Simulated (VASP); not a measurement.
Computed with PBE GGA, VASP's PBE PAW potentials (set 64) (plane waves; VASP 6.6.1).

VASP input:

### KPOINTS
```
Automatic mesh
0
Gamma
4 4 1
0.5 0.5 0.5
```

INCAR:
```
ALGO  =  Normal
EDIFF  =  1E-6
ENCUT  =  525
GGA  =  PE
ISIF  =  2
ISMEAR  =  1
ISPIN  =  2
LASPH  =  .TRUE.
LCHARG  =  .FALSE.
LMAXMIX  =  4
LORBIT  =  11
LREAL  =  .FALSE.
LWAVE  =  .FALSE.
MAGMOM  =  4*4.0 4*0.0
NELM  =  100
PREC  =  Accurate
SIGMA  =  0.136
SYSTEM  =  MnSb
```

### POSCAR
```
MnSb
3.8859590
  1.0000000000   0.0000000000   0.0000000000
 -0.5000001287   0.8660256065   0.0000000000
  0.0000000000   0.0000000000   3.3736264330
Mn Sb
4 4
Direct
  0.3333330000   0.6666670000   0.1250000000
  0.6666670000   0.3333330000   0.6250000000
  0.6666670000   0.3333330000   0.8750000000
  0.3333330000   0.6666670000   0.3750000000
  0.0000000000   0.0000000000   0.0000000000
  0.0000000000   0.0000000000   0.5000000000
  0.3333330000   0.6666670000   0.7500000000
  0.6666670000   0.3333330000   0.2500000000
```

POTCAR, in this order: Mn_pv Sb (PBE.64 set). Program: vasp_std.

Output

**OUTCAR**
```
 ion  position               nearest neighbor table
   1  0.333  0.667  0.125-   8 2.78   5 2.78   8 2.78   5 2.78   5 2.78   8 2.78
   2  0.667  0.333  0.625-   7 2.78   6 2.78   7 2.78   6 2.78   6 2.78   7 2.78
   3  0.667  0.333  0.875-   7 2.78   5 2.78   7 2.78   5 2.78   5 2.78   7 2.78
   4  0.333  0.667  0.375-   8 2.78   6 2.78   8 2.78   6 2.78   6 2.78   8 2.78
   5  0.000  0.000  0.000-   1 2.78   3 2.78   3 2.78   1 2.78   3 2.78   1 2.78
   6  0.000  0.000  0.500-   2 2.78   4 2.78   2 2.78   4 2.78   2 2.78   4 2.78
   7  0.333  0.667  0.750-   2 2.78   3 2.78   2 2.78   3 2.78   2 2.78   3 2.78
   8  0.667  0.333  0.250-   1 2.78   4 2.78   1 2.78   4 2.78   1 2.78   4 2.78
  LATTYP: Found a hexagonal cell.
 ALAT       =     3.8859590000
 C/A-ratio  =     3.3736264330
 Subroutine PRICEL returns:
 Original cell was already a primitive cell.
 Subroutine GETGRP returns: Found 24 space group operations
The static configuration has the point symmetry D_3d.
 The point group associated with its full space group is D_6h.
The dynamic configuration has the point symmetry D_3d.
The overall configuration has the point symmetry D_3d.
 Subroutine INISYM returns: Found 24 space group operations
 Subroutine IBZKPT returns following result:
 Found      6 irreducible k-points:

 Following reciprocal coordinates:
            Coordinates               Weight
...
```

**OSZICAR**
```
       N       E                     dE             d eps       ncg     rms          rms(c)
DAV:   1     0.730364980029E+03    0.73036E+03   -0.37565E+04  1408   0.144E+03
DAV:   2    -0.676140690482E+00   -0.73104E+03   -0.69175E+03  1348   0.407E+02
DAV:   3    -0.539486588129E+02   -0.53273E+02   -0.51462E+02  1428   0.117E+02
DAV:   4    -0.557499292628E+02   -0.18013E+01   -0.17923E+01  1378   0.190E+01
DAV:   5    -0.557799392579E+02   -0.30010E-01   -0.29997E-01  1445   0.310E+00    0.203E+01
DAV:   6    -0.571679733227E+02   -0.13880E+01   -0.64171E+01  1374   0.558E+01    0.297E+01
DAV:   7    -0.512905470519E+02    0.58774E+01   -0.23218E+01  1287   0.384E+01    0.936E+00
DAV:   8    -0.517055625724E+02   -0.41502E+00   -0.15421E+00  1304   0.509E+00    0.442E+00
DAV:   9    -0.517059371855E+02   -0.37461E-03   -0.55714E-01  1328   0.451E+00    0.213E+00
DAV:  10    -0.517076333235E+02   -0.16961E-02   -0.53723E-02  1292   0.126E+00    0.131E+00
DAV:  11    -0.517094753864E+02   -0.18421E-02   -0.64153E-03  1323   0.545E-01    0.638E-01
DAV:  12    -0.517113474870E+02   -0.18721E-02   -0.60062E-03  1358   0.452E-01    0.206E-01
DAV:  13    -0.517114257439E+02   -0.78257E-04   -0.76662E-04  1453   0.121E-01    0.174E-01
DAV:  14    -0.517113998324E+02    0.25912E-04   -0.39104E-05  1200   0.290E-02    0.947E-02
DAV:  15    -0.517114356791E+02   -0.35847E-04   -0.10012E-04  1331   0.603E-02    0.408E-02
DAV:  16    -0.517114434982E+02   -0.78191E-05   -0.22351E-05  1204   0.218E-02    0.171E-02
DAV:  17    -0.517114443370E+02   -0.83874E-06   -0.13375E-06   768   0.604E-03
   1 F= -.51711444E+02 E0= -.51705866E+02  d E =-.167350E-01  mag=    14.7950
```

OUTCAR:
```
------------------------ aborting loop because EDIFF is reached ----------------------------------------
  FORCE on cell =-STRESS in cart. coord.  units (eV):
  Direction    XX          YY          ZZ          XY          YZ          ZX
  --------------------------------------------------------------------------------------
  Total        1.1680418      1.1680423     -2.6668211     -0.0000002      0.0000000     -0.0000000
  in kB       10.9155744     10.9155795    -24.9219549     -0.0000016      0.0000000     -0.0000000
  external PRESSURE =      -1.0302670 kB  Pullay stress =       0.0000000 kB
  volume of cell :      171.44
      direct lattice vectors                 reciprocal lattice vectors
     3.885959000  0.000000000  0.000000000     0.257336735  0.148573436  0.000000000
    -1.942980000  3.365340000  0.000000000     0.000000000  0.297146796  0.000000000
     0.000000000  0.000000000 13.109774000     0.000000000  0.000000000  0.076278966
 POSITION                                       TOTAL-FORCE (eV/Angst)
 -----------------------------------------------------------------------------------
     -0.00000      2.24356      1.63872        -0.000000     -0.000000      0.200144
      1.94298      1.12178      8.19361         0.000000      0.000000      0.200144
      1.94298      1.12178     11.47105         0.000000      0.000000     -0.200144
     -0.00000      2.24356      4.91617        -0.000000     -0.000000     -0.200144
      0.00000      0.00000      0.00000        -0.000000     -0.000000      0.000000
      0.00000      0.00000      6.55489        -0.000000     -0.000000      0.000000
     -0.00000      2.24356      9.83233        -0.000000      0.000000      0.000000
      1.94298      1.12178      3.27744         0.000000     -0.000000      0.000000
 -----------------------------------------------------------------------------------
    total drift:                               -0.001296      0.000440      0.000005
  FREE ENERGIE OF THE ION-ELECTRON SYSTEM (eV)
  ---------------------------------------------------
  free  energy   TOTEN  =       -51.7114443370 eV

  energy  without entropy=      -51.6947093177  energy(sigma->0) =      -51.70586600

 total charge

# of ion       s       p       d       tot
------------------------------------------
    1        0.279   6.193   5.013  11.486
    2        0.279   6.193   5.013  11.486
    3        0.279   6.193   5.013  11.486
    4        0.279   6.193   5.013  11.486
    5        1.143   1.297   0.039   2.479
    6        1.143   1.297   0.039   2.479
    7        1.143   1.294   0.039   2.476
    8        1.143   1.294   0.039   2.476
--------------------------------------------------
tot          5.687  29.955  20.210  55.852

 magnetization (x)

# of ion       s       p       d       tot
------------------------------------------
    1        0.065   0.033   3.543   3.641
    2        0.065   0.033   3.543   3.641
    3        0.065   0.033   3.543   3.641
    4        0.065   0.033   3.543   3.641
    5        0.014  -0.123   0.012  -0.097
    6        0.014  -0.123   0.012  -0.097
    7        0.014  -0.122   0.006  -0.101
    8        0.014  -0.122   0.006  -0.101
--------------------------------------------------
tot          0.316  -0.357  14.208  14.166
```
(Selected blocks of OUTCAR.)

### OUTCAR
```
 val. band max:        7.7691486381   @ k =   0.3750   0.3750   0.5000

 cond. band min:       7.7911799750   @ k =   0.3750   0.1250   0.5000


 Fermi energy:         7.7902355422

 spin component 1

 k-point     1 :       0.1250    0.1250    0.5000
  band No.  band energies     occupation
      1     -42.3877      1.00000
      2     -42.3877      1.00000
      3     -42.3870      1.00000
      4     -42.3870      1.00000
      5     -42.3867      1.00000
      6     -42.3867      1.00000
      7     -42.3860      1.00000
      8     -42.3860      1.00000
      9     -42.3157      1.00000
     10     -42.3157      1.00000
     11     -42.3062      1.00000
     12     -42.3061      1.00000
     13      -3.0655      1.00000
     14      -3.0655      1.00000
     15      -1.8366      1.00000
     16      -1.8366      1.00000
     17       2.7861      1.00000
     18       2.7861      1.00000
     19       4.0825      1.00000
     20       4.0825      1.00000
     21       4.1601      1.00000
     22       4.1601      1.00000
     23       4.3754      1.00000
     24       4.3754      1.00000
     25       4.5216      1.00000
     26       4.5216      1.00000
     27       4.6374      1.00000
     28       4.6375      1.00000
     29       4.8585      1.00000
     30       4.8585      1.00000
     31       5.0384      1.00000
     32       5.0384      1.00000
     33       5.1856      1.00000
     34       5.1856      1.00000
     35       5.2543      1.00000
     36       5.2543      1.00000
     37       5.9613      1.00000
     38       5.9613      1.00000
     39       6.9990      1.00000
     40       6.9990      1.00000
     41       7.5360      1.01192
     42       7.5360      1.01192
     43       8.3635     -0.00000
     44       8.3635     -0.00000
     45       9.0943     -0.00000
     46       9.0943     -0.00000
     47       9.5450     -0.00000
     48       9.5450     -0.00000
     49      12.7690      0.00000
...
```

The moments were started parallel, and other spin orders were not tried in this run. Unless said otherwise, spin-orbit coupling is left out, though it shifts the bands of the heavy elements here.

The structure was generated: MnSb was put into an ordered model structure, which need not be its known phase. The cell was not relaxed at this level. The k-mesh is coarse (spacing up to 0.48 per Å, 2π included), so the numbers may not be converged in it. The run is one of a series of settings (ENCUT = 525 against the base run), some of them coarse on purpose.
